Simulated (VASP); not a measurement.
# XPS shifts in Al9Cd, part 3 of 3

Wanted: the chemical shifts that photoemission would resolve in Al9Cd.

VASP 6.6.1, plane waves and PAW; the level of theory is named at each step.

Still holding for the runs below: This run has no spin polarisation.

So far. Step 2 (Relaxation): The forces on the free atoms are under 0.05 eV/Å. Step 4 (Core hole, atom Al5): This is the reference for holes on Al.

**5. Core hole, atom Al4**

Level of this step: final-state core hole with the electron kept at the Fermi level, PBE; plane waves and PAW (Al, Cd, Al) (VASP).

The same hole on the next atom.

INCAR

```
SYSTEM = Al9Cd
PREC = Normal
ENCUT = 330
EDIFF = 1E-05
NELM = 120
ISMEAR = 0
SIGMA = 0.1
LREAL = Auto
ALGO = Fast
GGA = PE
NBANDS = 59
LWAVE = .FALSE.
LCHARG = .FALSE.
KPAR = 2
NCORE = 4
ICORELEVEL = 2
CLNT = 1
CLN = 2
CLL = 1
CLZ = 1
ISIF = 0
```

POSCAR

```
Al9Cd
1.0
    5.7134227920      0.0000000000      0.0000000000
    0.0000000000      5.7134227920      0.0000000000
    0.0000000000      0.0000000000     22.0800000000
Al Cd Al
1 2 17
Direct
    0.0000000000      0.5000000000      0.6778539462
    0.0000000000      0.0000000000      0.6993449522
    0.0000000000      0.0000000000      0.3006550478
    0.5000000000      0.0000000000      0.6778539462
    0.5000000000      0.5000000000      0.6800776038
    0.2502813470      0.2502813470      0.5901282896
    0.7497186530      0.2502813470      0.5901282896
    0.2502813470      0.7497186530      0.5901282896
    0.7497186530      0.7497186530      0.5901282896
    0.0000000000      0.0000000000      0.5000000000
    0.5000000000      0.0000000000      0.5000000000
    0.0000000000      0.5000000000      0.5000000000
    0.5000000000      0.5000000000      0.5000000000
    0.2502813470      0.2502813470      0.4098717104
    0.7497186530      0.2502813470      0.4098717104
    0.2502813470      0.7497186530      0.4098717104
    0.7497186530      0.7497186530      0.4098717104
    0.5000000000      0.0000000000      0.3221460538
    0.0000000000      0.5000000000      0.3221460538
    0.5000000000      0.5000000000      0.3199223962
```

KPOINTS

```
Automatic mesh
0
Gamma
4 4 1
0 0 0
```

Potentials, in the order of the species: Al, Cd and Al (PBE family, release 64).

Started as:

```console
$ mpirun -np 8 vasp_std
```

The log of the run:

```text
[... set-up lines as in an earlier step ...]
 entering main loop
       N       E                     dE             d eps       ncg     rms          rms(c)
DAV:   1     0.257991845634E+03    0.25799E+03   -0.21264E+04  1062   0.713E+02
DAV:   2    -0.594724911554E+02   -0.31746E+03   -0.29571E+03  1331   0.174E+02
DAV:   3    -0.798535882029E+02   -0.20381E+02   -0.19833E+02  1313   0.453E+01
DAV:   4    -0.804465009746E+02   -0.59291E+00   -0.59054E+00  1596   0.784E+00
[...]
RMM:  22    -0.735320610209E+02   -0.98150E-04   -0.76895E-06   819   0.635E-03    0.339E-03
RMM:  23    -0.735320903829E+02   -0.29362E-04   -0.45979E-06   637   0.530E-03    0.177E-02
RMM:  24    -0.735320991977E+02   -0.88148E-05   -0.10755E-06   459   0.368E-03
   1 F= -.73532099E+02 E0= -.73507845E+02  d E =-.485083E-01
```

It took 17 s on 8 MPI ranks of Intel Xeon 6975P-C (Granite Rapids), shared host; peak memory 1.4 GiB; 2.2 min of CPU time.

OUTCAR, selected parts (step 5):

```text
 POSITION                                       TOTAL-FORCE (eV/Angst)
 -----------------------------------------------------------------------------------
      0.00000      2.85671     14.96702        -0.000000     -0.000000     -0.443611
      0.00000      0.00000     15.44154        -0.000000     -0.000000      0.190964
      0.00000      0.00000      6.63846        -0.000000     -0.000000     -0.199215
      2.85671      0.00000     14.96702        -0.000000     -0.000000      0.357890
      2.85671      2.85671     15.01611        -0.000000     -0.000000      0.324220
      1.42996      1.42996     13.03003        -0.116248      0.046504      0.005567
      4.28346      1.42996     13.03003         0.116248      0.046504      0.005567
      1.42996      4.28346     13.03003        -0.116248     -0.046504      0.005567
      4.28346      4.28346     13.03003         0.116248     -0.046504      0.005567
      0.00000      0.00000     11.04000        -0.000000     -0.000000      0.067900
      2.85671      0.00000     11.04000        -0.000000     -0.000000     -0.005017
      0.00000      2.85671     11.04000        -0.000000     -0.000000      0.027729
      2.85671      2.85671     11.04000        -0.000000     -0.000000      0.098614
      1.42996      1.42996      9.04997        -0.033607     -0.003081      0.093265
[...]
-----------------------------------------------------------------------------------
    total drift:                                0.000000     -0.000000     -0.009247

  FREE ENERGIE OF THE ION-ELECTRON SYSTEM (eV)
  ---------------------------------------------------
  free  energy   TOTEN  =       -73.5320991977 eV

  energy  without entropy=      -73.4835908684  energy(sigma->0) =      -73.50784503

[... 1 part as in an earlier step ...]

[... 2 further parts left out ...]
[key lines of the parts left out:]
E-fermi :   1.3528
```

Against the hole on Al5 the energy differs by -0.07 eV.

**6. Core hole, atom Al6**

The same hole on the next atom.

INCAR is that of step 5.

POSCAR: that of step 5 with these lines changed.

```diff
@@ -8,3 +8,3 @@
 Direct
-    0.0000000000      0.5000000000      0.6778539462
+    0.2502813470      0.2502813470      0.5901282896
     0.0000000000      0.0000000000      0.6993449522
@@ -12,4 +12,4 @@
     0.5000000000      0.0000000000      0.6778539462
+    0.0000000000      0.5000000000      0.6778539462
     0.5000000000      0.5000000000      0.6800776038
-    0.2502813470      0.2502813470      0.5901282896
     0.7497186530      0.2502813470      0.5901282896
```

KPOINTS is that of step 5.

Started as:

```console
$ mpirun -np 8 vasp_std
```

The log of the run:

```text
[... set-up lines as in an earlier step ...]
 entering main loop
       N       E                     dE             d eps       ncg     rms          rms(c)
DAV:   1     0.264423088444E+03    0.26442E+03   -0.21362E+04   826   0.713E+02
DAV:   2    -0.603384569097E+02   -0.32476E+03   -0.30278E+03  1049   0.176E+02
DAV:   3    -0.811080738492E+02   -0.20770E+02   -0.20223E+02  1028   0.459E+01
DAV:   4    -0.817144021943E+02   -0.60633E+00   -0.60464E+00  1260   0.775E+00
[...]
RMM:  28    -0.734367364172E+02    0.69018E-03   -0.77312E-03  1325   0.121E-01    0.358E-01
RMM:  29    -0.734368768283E+02   -0.14041E-03   -0.69797E-04  1129   0.495E-02    0.141E-01
RMM:  30    -0.734368834802E+02   -0.66519E-05   -0.14721E-05   656   0.129E-02
   1 F= -.73436883E+02 E0= -.73408034E+02  d E =-.576999E-01
```

Wall time 16 s (8 MPI ranks); peak memory 1.4 GiB.

OUTCAR, selected parts (step 6):

```text
 POSITION                                       TOTAL-FORCE (eV/Angst)
 -----------------------------------------------------------------------------------
      1.42996      1.42996     13.03003         0.076019      0.076019     -0.147851
      0.00000      0.00000     15.44154         0.009235      0.009235      0.217994
      0.00000      0.00000      6.63846         0.008448      0.008448     -0.169035
      2.85671      0.00000     14.96702        -0.111455      0.084939      0.163983
      0.00000      2.85671     14.96702         0.084939     -0.111455      0.163983
      2.85671      2.85671     15.01611        -0.054311     -0.054311      0.078259
      4.28346      1.42996     13.03003         0.037812     -0.025499     -0.107909
      1.42996      4.28346     13.03003        -0.025499      0.037812     -0.107909
      4.28346      4.28346     13.03003        -0.000189     -0.000189     -0.039653
      0.00000      0.00000     11.04000         0.076801      0.076801      0.101229
      2.85671      0.00000     11.04000        -0.085407      0.066381      0.094139
      0.00000      2.85671     11.04000         0.066381     -0.085407      0.094139
      2.85671      2.85671     11.04000        -0.101232     -0.101232      0.156857
      1.42996      1.42996      9.04997         0.015475      0.015475      0.013342
[...]
-----------------------------------------------------------------------------------
    total drift:                               -0.000315     -0.000315      0.010986

  FREE ENERGIE OF THE ION-ELECTRON SYSTEM (eV)
  ---------------------------------------------------
  free  energy   TOTEN  =       -73.4368834802 eV

  energy  without entropy=      -73.3791835950  energy(sigma->0) =      -73.40803354

[... 1 part as in an earlier step ...]

[... 2 further parts left out ...]
[key lines of the parts left out:]
E-fermi :   1.3911
```

Against the hole on Al5 the energy differs by +0.03 eV.

**7. Summary**

This step: core-level shifts, PBE; plane waves and PAW (VASP 6.6.1).

This step runs nothing: it gathers the runs above.

A positive shift is a higher binding energy. Cost is wall time times ranks on a shared host. Core-level shifts:

```tsv
atom	region	shell	Kohn-Sham level below the Fermi level (eV)	initial-state shift (eV)	final-state shift (eV)	shifts are from	cost (core minutes)
Al5	layer 1	2p	65.01	0	0	Al5	1.71
Al4	layer 1	2p	65.03	0.0206	-0.06902	Al5	2.27
Al6	layer 2	2p	65.03	0.0187	0.03079	Al5	2.19
```

**8. Summary of results**

```yaml
al4_2p_layer_1_from_al5: initial state +0.02 eV, final state -0.07 eV
al6_2p_layer_2_from_al5: initial state +0.02 eV, final state +0.03 eV
```

**Reading.** Against Al5, Al4 is shifted by +0.02 eV in the initial state and by -0.07 eV with the hole; against Al5, Al6 is shifted by +0.02 eV in the initial state and by +0.03 eV with the hole (energies extrapolated to zero smearing). Only these atoms were given a hole, so other sites aren't ranked. The difference of the two pictures holds the screening of the hole, but also the cell's limits: holes repeat 5.7 Å apart, and the electron from the core stays in the cell. Cell size, mesh and smearing weren't varied between the hole runs, and no dipole correction was applied to the slab. On their mesh the free atoms carry forces of up to 0.38 eV/Å, since the relaxation used another. The other core electrons are frozen, spin-orbit splitting and multiplets are absent, and only shifts between atoms of one element are meaningful. Not tabulated here, as repeats of values shown or as unfit to read for their mesh, reference level or band range: core levels (core hole).

[Lines on the potential files, build, host, timing and source positions are cut from VASP's logs without a mark.]

[Logs are printed without paths, hosts, clocks, repeated set-up lines and the standing remarks that a program may print on its own settings, such as how far it seeks lower states.]

[Hosts, paths, dates, database ids (printed as entryN), source tags and the programs' standing remarks are cut or masked in the printed files.]
